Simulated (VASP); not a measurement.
Wanted: the native input for a VASP 6.6.1 run.

```yaml
Task: single point
Functional: LDA
Potentials_or_basis: VASP PAW LDA potentials, release 64 (Ta_pv, O)
Cutoff: 520 eV
k_mesh: 7 × 7 × 7
Occupations: gaussian, width 0.05 eV
Spin: collinear spin, ferromagnetic start
Starting_moments: "[0.5, 0.0, 0.0] μB"
Fixed_moment: 2 μB
Hubbard_terms: Ta d U = 2 eV
Further_INCAR_settings: ALGO = Normal; EDIFF = 1e-06
```

The structure of TaO2 lies in POSCAR:

```
TaO2
1.0
    1.5280424400      0.8822157100      4.6198478000
   -1.5280424400      0.8822157100      4.6198478000
    0.0000000000     -1.7644314300      4.6198478000
Ta O
1 2
Direct
    0.0000000000      0.0000000000      0.0000000000
    0.2520000000      0.2520000000      0.2520000000
    0.7480000000      0.7480000000      0.7480000000
```

The cell was built by a generator and needn't be a form met in nature.

The input as run:

INCAR

```
ALGO = Normal ; EDIFF = 1E-6
ENCUT = 520 ; GGA = CA
ISIF = 2 ; ISMEAR = 0
ISPIN = 2 ; LASPH = True
LCHARG = False ; LDAU = True
LDAUJ = 0 0 ; LDAUL = 2 -1
LDAUPRINT = 1 ; LDAUTYPE = 2
LDAUU = 2 0 ; LMAXMIX = 4
LORBIT = 11 ; LREAL = False
LWAVE = False ; MAGMOM = 0.5 0 0
NELM = 60 ; NUPDOWN = 2
PREC = Accurate ; SIGMA = 0.05
```

KPOINTS

```
k-points
0
Gamma
  7 7 7
```

Potentials or basis: VASP PAW LDA potentials, release 64 (Ta_pv, O).

Launch:

```console
$ cat potpaw_LDA.64/Ta_pv/POTCAR potpaw_LDA.64/O/POTCAR > POTCAR
$ mpirun -np 1 vasp_std > vasp.out
```

Results of the run:

The pressure is 2.3 GPa and the largest force is 0.072 eV/Å. The net moment is 2.00 μB per cell and the site moments are Ta +0.98; O +0.31 μB. The valence electrons inside the program's atomic spheres are Ta 8.88; O 4.97.

Caveat: the moment is held away from its start; the total moment is fixed, so each spin has its own Fermi level.

Wall time 71 s on 1 thread of Intel(R) Xeon(R) Platinum 8488C (Sapphire Rapids), on a shared host, peak memory 0.22 GiB.
